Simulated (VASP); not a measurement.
Computed with PBE GGA, VASP's PBE PAW potentials (set 64) (plane waves; VASP).

The input files of a VASP run:

### POSCAR
```
Er
1
    3.5694810000     0.0000000000     0.0000000000
   -1.7847400000     3.0912610000     0.0000000000
    0.0000000000     0.0000000000     5.4777830000
Er
2
Direct
  0.3333330000   0.6666670000   0.2500000000
  0.6666670000   0.3333330000   0.7500000000
```

### INCAR
```
SYSTEM = Er
PREC = Accurate; ENCUT = 300; LREAL = .FALSE.
LASPH = .TRUE.
EDIFF = 1E-6; NELM = 100; ALGO = Normal
LMAXMIX = 6
ISMEAR = -1; SIGMA = 0.1
GGA = PE
ISPIN = 2
ISIF = 2
LWAVE = .FALSE.; LCHARG = .FALSE.; LORBIT = 11
```

File KPOINTS:
```
kpoints
0
Gamma
 11 11 6
0 0 0
```

POTCAR, in this order: Er (PBE.64 set). Program: vasp_std. The INCAR's line for the spin-polarised start is left out here.

The resulting files:

**OSZICAR**
```
       N       E                     dE             d eps       ncg     rms          rms(c)
DAV:   1     0.353910998203E+03    0.35391E+03   -0.11748E+04  9748   0.335E+03
DAV:   2     0.663463384759E+02   -0.28756E+03   -0.26568E+03 12501   0.572E+02
DAV:   3     0.452663916004E+01   -0.61820E+02   -0.59592E+02 10630   0.173E+02
DAV:   4    -0.767778484878E+01   -0.12204E+02   -0.12024E+02 14114   0.791E+01
DAV:   5    -0.919983870295E+01   -0.15221E+01   -0.14832E+01 13576   0.317E+01    0.418E+01
DAV:   6    -0.161690294730E+02   -0.69692E+01   -0.19943E+01  9352   0.702E+01    0.547E+01
DAV:   7    -0.142829641485E+02    0.18861E+01   -0.93562E+01  7554   0.551E+01    0.651E+01
DAV:   8    -0.981133732474E+01    0.44716E+01   -0.42405E+00  8660   0.415E+01    0.189E+01
DAV:   9    -0.985328365651E+01   -0.41946E-01   -0.14882E+00 13528   0.135E+01    0.115E+01
DAV:  10    -0.998295050763E+01   -0.12967E+00   -0.46121E-01 14656   0.611E+00    0.160E+01
DAV:  11    -0.986820601120E+01    0.11474E+00   -0.17145E-01 11952   0.489E+00    0.167E+01
DAV:  12    -0.991251400116E+01   -0.44308E-01   -0.36636E-02 13680   0.224E+00    0.165E+01
DAV:  13    -0.981699063842E+01    0.95523E-01   -0.76318E-02 13256   0.356E+00    0.176E+01
DAV:  14    -0.998144675311E+01   -0.16446E+00   -0.46785E-01 10822   0.110E+01    0.159E+01
DAV:  15    -0.100600811971E+02   -0.78634E-01   -0.89040E-02 11534   0.360E+00    0.155E+01
DAV:  16    -0.101404547087E+02   -0.80374E-01   -0.45330E-02 10824   0.721E+00    0.148E+01
DAV:  17    -0.837350791933E+01    0.17669E+01   -0.16515E+00 10934   0.209E+01    0.903E+00
DAV:  18    -0.745414080233E+01    0.91937E+00   -0.34901E-01 12481   0.911E+00    0.723E+00
DAV:  19    -0.745000294881E+01    0.41379E-02   -0.57782E-02 13295   0.185E+00    0.740E+00
DAV:  20    -0.674831921713E+01    0.70168E+00   -0.13366E-02 10322   0.312E+00    0.989E+00
DAV:  21    -0.693470732995E+01   -0.18639E+00   -0.63895E-03 12934   0.121E+00    0.104E+01
DAV:  22    -0.677341111666E+01    0.16130E+00   -0.51919E-03 11554   0.992E-01    0.108E+01
DAV:  23    -0.795320276135E+01   -0.11798E+01   -0.56002E-02 10138   0.558E+00    0.115E+01
DAV:  24    -0.935248177987E+01   -0.13993E+01   -0.10743E-01 11118   0.595E+00    0.123E+01
DAV:  25    -0.978816246684E+01   -0.43568E+00   -0.16643E-01 10583   0.537E+00    0.878E+00
DAV:  26    -0.997058484676E+01   -0.18242E+00   -0.52930E-02 14251   0.297E+00    0.697E+00
DAV:  27    -0.990768025511E+01    0.62905E-01   -0.17874E-02 13516   0.204E+00    0.605E+00
DAV:  28    -0.989804074764E+01    0.96395E-02   -0.25955E-03 13792   0.466E-01    0.592E+00
DAV:  29    -0.100431209281E+02   -0.14508E+00   -0.76238E-03 10956   0.186E+00    0.534E+00
DAV:  30    -0.101301236348E+02   -0.87003E-01   -0.83501E-03 11911   0.174E+00    0.468E+00
DAV:  31    -0.101514767569E+02   -0.21353E-01   -0.43075E-03 12971   0.135E+00    0.476E+00
DAV:  32    -0.101685091745E+02   -0.17032E-01   -0.34851E-03 11884   0.197E+00    0.454E+00
DAV:  33    -0.101694265357E+02   -0.91736E-03   -0.42694E-03 13090   0.500E-01    0.423E+00
DAV:  34    -0.101680518212E+02    0.13747E-02   -0.84366E-04 14144   0.336E-01    0.415E+00
DAV:  35    -0.101681662656E+02   -0.11444E-03   -0.82581E-05 13193   0.626E-02    0.415E+00
DAV:  36    -0.101683610106E+02   -0.19475E-03   -0.41873E-06  8940   0.307E-02    0.415E+00
DAV:  37    -0.101668253649E+02    0.15356E-02   -0.63264E-05 10775   0.181E-01    0.410E+00
DAV:  38    -0.101645002870E+02    0.23251E-02   -0.37653E-04 10143   0.277E-01    0.383E+00
DAV:  39    -0.101679844193E+02   -0.34841E-02   -0.33340E-04 11388   0.289E-01    0.332E+00
DAV:  40    -0.101715759677E+02   -0.35915E-02   -0.95770E-04 11361   0.666E-01    0.283E+00
DAV:  41    -0.101722343823E+02   -0.65841E-03   -0.69023E-04 11912   0.427E-01    0.231E+00
DAV:  42    -0.101723562015E+02   -0.12182E-03   -0.26674E-04 12884   0.154E-01    0.192E+00
DAV:  43    -0.101722897000E+02    0.66501E-04   -0.88992E-05 12657   0.226E-01    0.179E+00
DAV:  44    -0.101723624378E+02   -0.72738E-04   -0.34566E-05 11432   0.112E-01    0.149E+00
DAV:  45    -0.101723914525E+02   -0.29015E-04   -0.16902E-05 11128   0.470E-02    0.119E+00
DAV:  46    -0.101723501365E+02    0.41316E-04   -0.59314E-05 10670   0.945E-02    0.806E-01
DAV:  47    -0.101723197850E+02    0.30352E-04   -0.25169E-05 11950   0.691E-02    0.418E-01
DAV:  48    -0.101724174442E+02   -0.97659E-04   -0.89596E-05 11170   0.167E-01    0.159E-01
DAV:  49    -0.101724217747E+02   -0.43305E-05   -0.12556E-05 10556   0.649E-02    0.136E-01
DAV:  50    -0.101724187860E+02    0.29887E-05   -0.47673E-06  6973   0.378E-02    0.986E-02
DAV:  51    -0.101724193642E+02   -0.57822E-06   -0.16749E-06  5059   0.230E-02
   1 F= -.10172419E+02 E0= -.99644382E+01  d E =-.415962E+00  mag=     4.7633
```

**OUTCAR**
```
------------------------ aborting loop because EDIFF is reached ----------------------------------------
  FORCE on cell =-STRESS in cart. coord.  units (eV):
  Direction    XX          YY          ZZ          XY          YZ          ZX
  --------------------------------------------------------------------------------------
  Total        0.3833812      0.3833811      1.3188778      0.0000001      0.0000000     -0.0000000
  in kB       10.1623891     10.1623876     34.9598493      0.0000016      0.0000000     -0.0000000
  external PRESSURE =      18.4282086 kB  Pullay stress =       0.0000000 kB
  volume of cell :       60.44
      direct lattice vectors                 reciprocal lattice vectors
     3.569481000  0.000000000  0.000000000     0.280152773  0.161746245  0.000000000
    -1.784740000  3.091261000  0.000000000     0.000000000  0.323492581  0.000000000
     0.000000000  0.000000000  5.477783000     0.000000000  0.000000000  0.182555607
 POSITION                                       TOTAL-FORCE (eV/Angst)
 -----------------------------------------------------------------------------------
     -0.00000      2.06084      1.36945        -0.000000     -0.000000      0.000000
      1.78474      1.03042      4.10834         0.000000      0.000000      0.000000
 -----------------------------------------------------------------------------------
    total drift:                               -0.002138      0.000781     -0.000013
  FREE ENERGIE OF THE ION-ELECTRON SYSTEM (eV)
  ---------------------------------------------------
  free  energy   TOTEN  =       -10.1724193642 eV

  energy  without entropy=       -9.7564570272  energy(sigma->0) =       -9.96443820

 total charge

# of ion       s       p       d       f       tot
--------------------------------------------------
    1        2.140   5.738   0.410  11.347  19.636
    2        2.140   5.738   0.410  11.347  19.636
--------------------------------------------------
tot          4.280  11.476   0.821  22.694  39.271

 magnetization (x)

# of ion       s       p       d       f       tot
--------------------------------------------------
    1        0.003  -0.023  -0.006   2.447   2.421
    2        0.003  -0.023  -0.006   2.447   2.421
--------------------------------------------------
tot          0.005  -0.046  -0.011   4.893   4.842
```
(Selected blocks of OUTCAR.)

At this cut-off the stress carries a Pulay error, which pulls relaxed volumes low. The run starts ferromagnetic, with 3 μB on each atom. The 4f electrons are treated as valence, and plain PBE without a U leaves partly filled 4f bands at the Fermi level, whereas real erbium has a localised 4f shell. The energy, stress and moment carry this failure. The moment is spin only, without the large orbital part.

The structure comes from a computed database's Er entry; how it stands against other phases isn't given here. The cell was not relaxed at this level.
